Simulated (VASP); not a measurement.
Here is a VASP 6.6.1 calculation.

File INCAR:

```
PREC = Accurate ; ENCUT = 520
EDIFF = 1E-7 ; ISMEAR = 0
SIGMA = 0.1 ; LREAL = False
LASPH = True ; NELM = 100
ALGO = Fast ; ISIF = 2
LWAVE = False ; LCHARG = False
LDIPOL = True ; IDIPOL = 3
DIPOL = 0.5 0.5 0.500 ; GGA = PE
IVDW = 12 ; NBANDS = 18
```

File KPOINTS:

```
regular mesh
0
Gamma
  12 12 1
```

Contents of POSCAR:

```
HfTe2
1.0
    3.9156529492      0.0000000000      0.0000000000
   -1.9578264746      3.3910549264      0.0000000000
    0.0000000000      0.0000000000     32.0000000000
Hf Te
1 2
Direct
    0.0000000000      0.0000000000      0.5000000000
    0.3333333333      0.6666666667      0.5558779827
    0.6666666667      0.3333333333      0.4441220173
```

Potentials or basis: VASP PAW PBE potentials, release 64 (Hf_pv, Te).

Run with:

```bash
$ cat potpaw_PBE.64/Hf_pv/POTCAR potpaw_PBE.64/Te/POTCAR > POTCAR
$ mpirun -np 1 vasp_std > vasp.out
```

Q: What does it give for the band gap on the k mesh?

A: None (metal or under the smearing width).

Q: What does it give for the largest force?

A: 0.009 eV/Å.

Forces on the atoms (eV/Å):
```
Hf   0.000  0.000  0.000
Te   0.000  0.000 -0.009
Te   0.000  0.000  0.009
```

Spin-orbit coupling is left out, which matters for the levels of Hf, Te.

Time and hardware: the PBE+D3(BJ) single point behind this (3 atoms in its input) took 6.1 min on one MPI rank of Intel Xeon 6975P-C (Granite Rapids). The host was shared, so the time is rough.
